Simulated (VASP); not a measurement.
**CdHgBr3: single point with PBE**

CdHgBr3:

```
Cd Hg Br
1.0
     5.53548    0.00000    0.00000
     0.00000    5.53548    0.00000
     0.00000    0.00000    5.53548
Cd Hg Br
1 1 3
Direct
  0.50000 0.50000 0.50000
  0.00000 0.00000 0.00000
  0.50000 0.00000 0.00000
  0.00000 0.00000 0.50000
  0.00000 0.50000 0.00000
```

The cell was built by a generator and needn't be a form met in nature.

The cell isn't the ideal one: species swapped into the PrAlO3 type (Pm-3m, No. 221).

```
Program                : VASP 6.6.1
Task                   : single point
Functional             : PBE
Potentials or basis    : VASP PAW PBE potentials, release 64 (Cd, Hg, Br)
Cutoff                 : 520 eV
k mesh                 : 4 × 4 × 4
Occupations            : gaussian, width 0.1 eV
Spin                   : no spin polarisation
Dipole correction      : no
Further INCAR settings : ALGO = Normal; EDIFF = 1e-06; NBANDS = 30
```

```yaml
Pressure: 0.2 GPa
Band_gap_on_the_k_mesh: none (metal or under the smearing width)
```

Levels at points of the mesh, in eV from the Fermi level:
| k point | band 21 | band 22 | band 23 | band 24 | band 25 | band 26 |
| --- | --- | --- | --- | --- | --- | --- |
| (0.00, 0.00, 0.00) | -1.29 | -1.29 | -1.29 | -0.99 | 5.83 | 5.83 |
| (0.50, 0.00, 0.00) | -1.27 | -1.27 | 0.28 | 2.27 | 3.59 | 5.11 |
| (0.50, 0.50, 0.00) | -0.75 | -0.06 | 0.21 | 3.72 | 4.46 | 4.62 |
| (0.50, 0.50, 0.50) | -0.75 | -0.05 | -0.05 | 4.88 | 4.88 | 4.88 |

Run time: 32 s on 1 thread of Intel(R) Xeon(R) 6975P-C (Granite Rapids), on a shared host, peak memory 0.28 GiB.

Caveat: an odd number of electrons without spin polarisation forces a metal; a magnetic or distorted state may lie lower. The run has no spin-orbit coupling, so splittings on Hg are missing.
